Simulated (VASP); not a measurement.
All values below come from r2SCAN meta-GGA, VASP's PBE PAW potentials (set 64) (plane waves; VASP).

Input for VASP

### KPOINTS
```
Automatic mesh
0
gamma
 3 3 3
```

INCAR:
```
ALGO=Normal
EDIFF=1E-6
EDIFFG=-0.02
ENCUT=400
IBRION=2
ISIF=3
ISMEAR=0
LASPH=.TRUE.
LCHARG=.FALSE.
LMAXMIX=4
LMIXTAU=.TRUE.
LREAL=.FALSE.
LWAVE=.FALSE.
METAGGA=R2SCAN
NELM=100
NSW=60
PREC=Accurate
SIGMA=0.05
SYSTEM=Cs2SnI6
```

### POSCAR
```
Cs2SnI6
1
   -0.0000000000     5.9062982177     5.9062982177
    5.9062982177    -0.0000000000     5.9062982177
    5.9062982177     5.9062982177     0.0000000000
Cs Sn I
2 1 6
Direct
  0.2500000000   0.2500000000   0.2500000000
  0.7500000000   0.7500000000   0.7500000000
  1.0000000000   1.0000000000   0.0000000000
  0.2439902014   0.7560097986   0.7560097986
  0.7560097986   0.2439902014   0.2439902014
  0.7560097986   0.2439902014   0.7560097986
  0.2439902014   0.7560097986   0.2439902014
  0.7560097986   0.7560097986   0.2439902014
  0.2439902014   0.2439902014   0.7560097986
```

POTCAR, in this order: Cs_sv Sn_d I (PBE.64 set). Program: vasp_std.

Unless said otherwise, spin-orbit coupling is left out, though it shifts the bands of the heavy elements here.

What does the run give for the energy per atom (σ→0), volume per atom, band gap (on the k-mesh)?

The energy per atom (σ→0) is -25.752 eV/atom. The band gap (on the k-mesh) comes out as 0.44 eV and the volume per atom comes out as 45.96 Å³/atom.

OSZICAR:
```
...
DAV:   4    -0.231765166052E+03   -0.41743E-05   -0.25231E-04   364   0.928E-02    0.497E-02
DAV:   5    -0.231765043559E+03    0.12249E-03   -0.28680E-04   352   0.981E-02    0.164E-02
DAV:   6    -0.231765141768E+03   -0.98209E-04   -0.13126E-04   352   0.725E-02    0.805E-03
DAV:   7    -0.231765149527E+03   -0.77589E-05   -0.73618E-06   400   0.175E-02    0.342E-03
DAV:   8    -0.231765145731E+03    0.37958E-05   -0.19585E-06   288   0.933E-03    0.996E-04
DAV:   9    -0.231765148863E+03   -0.31316E-05   -0.65483E-07   216   0.516E-03    0.543E-04
DAV:  10    -0.231765148695E+03    0.16734E-06   -0.14421E-07   208   0.225E-03
   2 F= -.23176515E+03 E0= -.23176515E+03  d E =-.462706E-03
```

The structure comes from a computed database's Cs2SnI6 entry (Fm-3m); how it stands against other phases isn't given here. This run relaxes it. Symmetry was kept, so distortions that lower it aren't found. The start is the result of an earlier pass.
